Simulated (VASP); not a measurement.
**SbP: structure and properties in VASP**

Aim: relax SbP, then compute properties on the relaxed cell. The steps: rough relaxation of the start cell, full relaxation (optPBE-vdW), single point with fields (optPBE-vdW), band structure (optPBE-vdW), total and projected DOS (optPBE-vdW) and elastic constants (optPBE-vdW). The cell is invented: it takes the structure of COD entry 9001315, SbAs (space group 166 there), with some of its atoms replaced by other elements, volume scaled by an estimate. It may not be a known or stable phase.

Method: optPBE-vdW; plane waves and PAW (Sb, P); invented cell, in VASP 6.6.1.

**1. The structure**

Before any relaxation, the start is as follows. Symmetry: R-3m, No. 166, trigonal system. Conventional cell: a = 4.001 Å, b = 4.001 Å, c = 10.772 Å, α = 90.00°, β = 90.00°, γ = 120.00°. Nearest to Sb lie 6 P at 2.93 Å. Nearest to P lie 6 Sb at 2.93 Å. It derives from SbAs. it takes the structure of COD entry 9001315, SbAs (space group 166 there), with some of its atoms replaced by other elements, volume scaled by an estimate. Farther neighbours are not listed.

As a file:

```cif
data_structure
_symmetry_space_group_name_H-M 'R-3m:H'
_symmetry_Int_Tables_number 166
_cell_length_a 4.0012
_cell_length_b 4.0012
_cell_length_c 10.7717
_cell_angle_alpha 90.000
_cell_angle_beta 90.000
_cell_angle_gamma 120.000
_cell_volume 149.35
loop_
_atom_site_label
_atom_site_type_symbol
_atom_site_symmetry_multiplicity
_atom_site_Wyckoff_symbol
_atom_site_fract_x
_atom_site_fract_y
_atom_site_fract_z
_atom_site_occupancy
Sb1 Sb 3 b 0.33333 0.66667 0.16667 1
P1 P 3 a 0.00000 0.00000 0.00000 1
```

**2. Rough relaxation of the start cell**

The start is only an estimate, so a cheap relaxation brings it near a minimum before any careful run. optPBE-vdW pairs nonlocal correlation with a PBE-like exchange and tends to long distances. LUSE_VDW switches on a nonlocal correlation term for dispersion.

INCAR

```
SYSTEM = SbP
PREC = Normal
ENCUT = 400
EDIFF = 1E-05
NELM = 60
ISMEAR = -1
SIGMA = 0.05
LREAL = .FALSE.
ALGO = Fast
GGA = OR
AGGAC = 0
LUSE_VDW = .TRUE.
LASPH = .TRUE.
NBANDS = 11
LORBIT = 11
LWAVE = .FALSE.
LCHARG = .FALSE.
IBRION = 2
NSW = 40
ISIF = 3
EDIFFG = -0.04
```

POSCAR

```
SbP
1.0
    2.0006160000      1.1550560000      3.5905560000
   -2.0006160000      1.1550560000      3.5905560000
    0.0000000000     -2.3101120000      3.5905560000
Sb P
1 1
Direct
    0.5000000000      0.5000000000      0.5000000000
    0.0000000000      0.0000000000      0.0000000000
```

KPOINTS

```
Automatic mesh
0
Gamma
5 5 5
0 0 0
```

Potentials, in the order of the species: Sb and P (PBE family, release 64).

Launch:

```
$ mpirun -np 1 vasp_std
```

The log of the run:

```text
[banner, memory and clock lines left out]
running    1 mpi-ranks, on    1 nodes
 distrk:  each k-point on    1 cores,    1 groups
 distr:  one band on    1 cores,    1 groups

 POSCAR found type information on POSCAR SbP
 POSCAR found :  2 types and       2 ions
|                                                                             |
|               ----> ADVICE to this user running VASP <----                  |
|                                                                             |
|     You have switched on vdW-DFT.                                           |
|     This routine was written and supplied by Jiri Klimes. We recommend      |
|     that you carefully read and cite the following publications:            |
|       J. Klimes, D.R. Bowler, A. Michelides                                 |
|          J. Phys.: Cond Matt. 22 022201 (2010)                              |
|       J. Klimes, D.R. Bowler, A. Michelides                                 |
|          Phys. Rev. B. 83, 195131 (2011)                                    |
|     and references therein.                                                 |
|                                                                             |

|                                                                             |
|               ----> ADVICE to this user running VASP <----                  |
|                                                                             |
|     You enforced a specific xc type in the INCAR file but a different       |
|     [... a line on the potential file left out ...]
|     I HOPE YOU KNOW WHAT YOU ARE DOING!                                     |
|                                                                             |

 LDA part: xc-table for (Slater+PW92), standard interpolation
 POSCAR, INCAR and KPOINTS ok, starting setup
 FFT: planning ... GRIDC
 FFT: planning ... GRID_SOFT
 FFT: planning ... GRID
 WAVECAR not read
 entering main loop
       N       E                     dE             d eps       ncg     rms          rms(c)
DAV:   1     0.260006902958E+02    0.26001E+02   -0.32353E+03   418   0.578E+02
DAV:   2    -0.422895260424E+01   -0.30230E+02   -0.28809E+02   571   0.101E+02
DAV:   3    -0.570304275051E+01   -0.14741E+01   -0.14629E+01   532   0.219E+01
DAV:   4    -0.571585193965E+01   -0.12809E-01   -0.12806E-01   496   0.249E+00
DAV:   5    -0.571599381575E+01   -0.14188E-03   -0.14187E-03   524   0.266E-01    0.331E+00
RMM:   6    -0.551002218066E+01    0.20597E+00   -0.31729E-01   418   0.238E+00    0.181E+00
RMM:   7    -0.551806522535E+01   -0.80430E-02   -0.22611E-02   418   0.962E-01    0.107E+00
RMM:   8    -0.552273303504E+01   -0.46678E-02   -0.54262E-03   418   0.590E-01    0.152E-01
RMM:   9    -0.552253134576E+01    0.20169E-03   -0.14144E-03   418   0.231E-01    0.778E-02
RMM:  10    -0.552261663044E+01   -0.85285E-04   -0.26884E-04   418   0.133E-01    0.438E-02
RMM:  11    -0.552262470036E+01   -0.80699E-05   -0.57071E-05   411   0.580E-02
   1 F= -.55226247E+01 E0= -.55194331E+01  d E =-.552262E+01
 curvature:   0.00 expect dE= 0.000E+00 dE for cont linesearch  0.000E+00
 trial: gam= 0.00000 g(F)=  0.586E-64 g(S)=  0.226E+00 ort = 0.000E+00 (trialstep = 0.100E+01)
 search vector abs. value=  0.226E+00
 bond charge predicted
       N       E                     dE             d eps       ncg     rms          rms(c)
DAV:   1    -0.579401991671E+01   -0.27140E+00   -0.67916E+00   448   0.134E+01    0.261E+00
RMM:   2    -0.565591499880E+01    0.13810E+00   -0.14767E-01   418   0.243E+00    0.139E+00
RMM:   3    -0.560058595095E+01    0.55329E-01   -0.77227E-02   418   0.165E+00    0.265E-01
RMM:   4    -0.559730132798E+01    0.32846E-02   -0.11146E-02   418   0.734E-01    0.308E-01
RMM:   5    -0.559730915404E+01   -0.78261E-05   -0.77429E-04   418   0.248E-01    0.890E-02
RMM:   6    -0.559727522382E+01    0.33930E-04   -0.27670E-04   418   0.121E-01    0.495E-02
RMM:   7    -0.559728122543E+01   -0.60016E-05   -0.51645E-05   388   0.599E-02
   2 F= -.55972812E+01 E0= -.55937763E+01  d E =-.746565E-01
[...]
3 F= -.56103754E+01 E0= -.56071949E+01  d E =-.877507E-01
[...]
4 F= -.56103379E+01 E0= -.56071712E+01  d E =-.877132E-01
[...]
5 F= -.56114103E+01 E0= -.56078535E+01  d E =-.107234E-02
 trial-energy change:   -0.001072  1 .order   -0.001077   -0.001545   -0.000608
 step:   1.5580(harm=  1.5580)  dis= 0.00000  next Energy=    -5.611612 (dE=-0.127E-02)
 bond charge predicted
       N       E                     dE             d eps       ncg     rms          rms(c)
DAV:   1    -0.561163187511E+01   -0.22312E-03   -0.91350E-03   472   0.549E-01    0.513E-02
RMM:   2    -0.561163223865E+01   -0.36355E-06   -0.25295E-04   418   0.109E-01    0.302E-02
RMM:   3    -0.561162805492E+01    0.41837E-05   -0.38270E-05   401   0.435E-02
   6 F= -.56116281E+01 E0= -.56077766E+01  d E =-.129013E-02
 curvature:  -0.77 expect dE=-0.710E-04 dE for cont linesearch -0.190E-05
 trial: gam=-0.01587 g(F)=  0.961E-60 g(S)=  0.924E-04 ort = 0.632E-04 (trialstep = 0.107E+01)
 search vector abs. value=  0.908E-04
 reached required accuracy - stopping structural energy minimisation
```

Run time: 91 s. Hardware: 1 MPI rank of AMD EPYC 7R43, shared host; peak memory 0.24 GiB.

Lines that name or quote the potential files are left out of all logs, and their timing lines are given in words.

Parts of OUTCAR (step 2):

```text
ion  position               nearest neighbor table
   1  0.500  0.500  0.500-   2 2.93   2 2.93   2 2.93   2 2.93   2 2.93   2 2.93
   2  0.000  0.000  0.000-   1 2.93   1 2.93   1 2.93   1 2.93   1 2.93   1 2.93

  LATTYP: Found a trigonal (rhomboedric) cell.
 ALAT       =     4.2695094720
 COS(alpha) =     0.5608615057

 Subroutine GETGRP returns: Found 12 space group operations
 (whereof 12 operations were pure point group operations)

The static configuration has the point symmetry D_3d.

 Found     19 irreducible k-points:

   k-points           NKPTS =     19   k-points in BZ     NKDIM =     19   number of bands    NBANDS=     11

   dimension x,y,z NGX =    24 NGY =   24 NGZ =   24
   dimension x,y,z NGXF=    48 NGYF=   48 NGZF=   48

   ENCUT  =  400.0 eV  29.40 Ry    5.42 a.u.   6.96  6.96  6.96*2*pi/ulx,y,z

   NELECT =      10.0000    total number of electrons

 k-points in reciprocal lattice and weights: Automatic mesh
   0.00000000  0.00000000  0.00000000       0.008
   0.20000000  0.00000000  0.00000000       0.048
   0.40000000  0.00000000  0.00000000       0.048
   0.20000000  0.20000000  0.00000000       0.048
   0.40000000  0.20000000  0.00000000       0.096
  -0.40000000  0.20000000  0.00000000       0.096
  -0.20000000  0.20000000  0.00000000       0.048
   0.40000000  0.40000000  0.00000000       0.048
  -0.40000000  0.40000000  0.00000000       0.048
[...]
0.40000000  0.40000000  0.40000000       0.016
  -0.40000000  0.40000000  0.40000000       0.048

 average (electrostatic) potential at core
       1 -85.8595       2 -81.4722

 E-fermi :   7.6742

 k-point     1 :       0.0000    0.0000    0.0000
  band No.  band energies     occupation
      1      -5.9936      2.00000
      2       3.3213      2.00000
      3       5.1764      2.00000
      4       5.9447      2.00000
      5       5.9447      2.00000
      6      11.4111      0.00000
      7      11.4111      0.00000
      8      11.6993      0.00000
      9      12.3478      0.00000
     10      13.1007      0.00000
    ...

 k-point     2 :       0.2000    0.0000    0.0000
  band No.  band energies     occupation
      1      -5.4768      2.00000
      2       1.3715      2.00000
      3       5.3897      2.00000
      4       5.9741      2.00000
      5       6.7667      2.00000
      6       9.6150      0.00000
      7       9.6537      0.00000
      8      10.1469      0.00000
      9      13.1687      0.00000
     10      13.5277      0.00000
    ...

 k-point     3 :       0.4000    0.0000    0.0000
  band No.  band energies     occupation
    ...
      2      -1.4892      2.00000
      3       5.8900      2.00000
      4       6.2855      2.00000
      5       7.2848      1.99917
      6       7.6910      0.83336
      7       7.7932      0.16943
      8       8.6118      0.00000
      9      15.0529      0.00000
     10      16.2624      0.00000
     11      16.7505      0.00000

Total vdW correction in eV:      1.6388969

  Total       -0.0231419     -0.0231419     -0.0525216      0.0000000      0.0000000     -0.0000000
  in kB       -0.8109195     -0.8109193     -1.8404221      0.0000000      0.0000000     -0.0000000
  external PRESSURE =      -1.1540870 kB  Pullay stress =       0.0000000 kB

  energy-cutoff  :      400.00
  volume of cell :       45.72
      direct lattice vectors                 reciprocal lattice vectors
     1.966157604  1.135161446  3.414319554     0.254303113  0.146821994  0.097628042
    -1.966157604  1.135161446  3.414319554    -0.254303113  0.146821994  0.097628042
     0.000000000 -2.270322892  3.414319554     0.000000000 -0.293643987  0.097628042

 POSITION                                       TOTAL-FORCE (eV/Angst)
 -----------------------------------------------------------------------------------
      0.00000      0.00000      5.12148         0.000000     -0.000000     -0.000000
      0.00000      0.00000      0.00000         0.000000      0.000000      0.000000
 -----------------------------------------------------------------------------------
    total drift:                               -0.000000     -0.000000     -0.000000

  FREE ENERGIE OF THE ION-ELECTRON SYSTEM (eV)
  ---------------------------------------------------
  free  energy   TOTEN  =        -5.6116280549 eV

  energy  without entropy=       -5.6039251047  energy(sigma->0) =       -5.60777658

Total vdW correction in eV:      1.6388852

 reached required accuracy - stopping structural energy minimisation

 total charge
# of ion       s       p       d       tot
------------------------------------------
    1        1.241   1.031   0.056   2.328
    2        1.105   1.326   0.000   2.431
--------------------------------------------------
tot          2.346   2.357   0.056   4.759

[... 3 further parts left out ...]
```

CONTCAR:

```
SbP
   1.00000000000000
     1.9661576043846869    1.1351614457526689    3.4143195536387649
    -1.9661576043846869    1.1351614457526689    3.4143195536387649
     0.0000000000000000   -2.2703228915053377    3.4143195536387649
  Sb              P
     1     1
Direct
     0.5000000000000000    0.5000000000000000    0.5000000000000000
     0.0000000000000000    0.0000000000000000    0.0000000000000000
```

The k-mesh is coarse for a metal. This relaxation is a rough one on cheap settings, only to bring the start near its minimum. The PAW data sets were made with PBE, which is usual practice but a small mismatch for other functionals. After so large a change of volume the plane waves of the start cell no longer fit, so the final stress carries a basis-set error. The run keeps the 12 symmetry operations of its start, so it cannot find a distortion of lower symmetry.

Step by step:

```
step  energy less that of the first step (eV)  largest force (eV/Å)  pressure (GPa)  volume (Å³)
   1                                   0.0000                0.0000           -5.39        49.78
   2                                  -0.0747                0.0000            2.90        43.98
   3                                  -0.0878                0.0000            0.26        45.46
   4                                  -0.0877                0.0000            0.05        45.55
   5                                  -0.0888                0.0000           -0.07        45.65
   6                                  -0.0890                0.0000           -0.12        45.72
```

```
conventional cell, symmetrised  before   after  change
                         a (Å)   4.001   3.932  -1.7 %
                         b (Å)   4.001   3.932  -1.7 %
                         c (Å)  10.772  10.243  -4.9 %
              volume (Å³/atom)   24.89   22.86  -8.2 %
```

Final coordinates:

```cif
data_structure
_symmetry_space_group_name_H-M 'P 1'
_symmetry_Int_Tables_number 1
_cell_length_a 4.1002
_cell_length_b 4.1002
_cell_length_c 4.1002
_cell_angle_alpha 57.308
_cell_angle_beta 57.308
_cell_angle_gamma 57.308
_cell_volume 45.72
loop_
_atom_site_label
_atom_site_type_symbol
_atom_site_fract_x
_atom_site_fract_y
_atom_site_fract_z
_atom_site_occupancy
Sb1 Sb 0.50000 0.50000 0.50000 1
P2 P 0.00000 0.00000 0.00000 1
```

This step gave:

```yaml
electrons: 10
bands: 11
irreducible_k_points: 19
symmetry_operations: 12
free_energy_toten: -5.612 eV
energy_at_zero_smearing: -5.608 eV
fermi_energy: 7.674 eV
pressure: -0.1154 GPa
metallic: yes
scf_cycles_over_all_ionic_steps: 34
```

It ends with forces that vanish by symmetry and a pressure of -0.12 GPa.

(Continued in part 2 of 3.)

[Lines on the potential files, build, host, timing and source positions are cut from VASP's logs without a mark.]

[Logs are printed without paths, hosts, clocks, repeated set-up lines and the standing remarks that a program may print on its own settings, such as how far it seeks lower states.]

[Hosts, paths, dates, database ids (printed as entryN), source tags and the programs' standing remarks are cut or masked in the printed files.]

[A measured line is paired with the nearest computed mode of its activity, which favours agreement.]

[In band tables of VASP the shares of atoms and orbitals are scaled to a sum of 1 inside the atoms' spheres.]
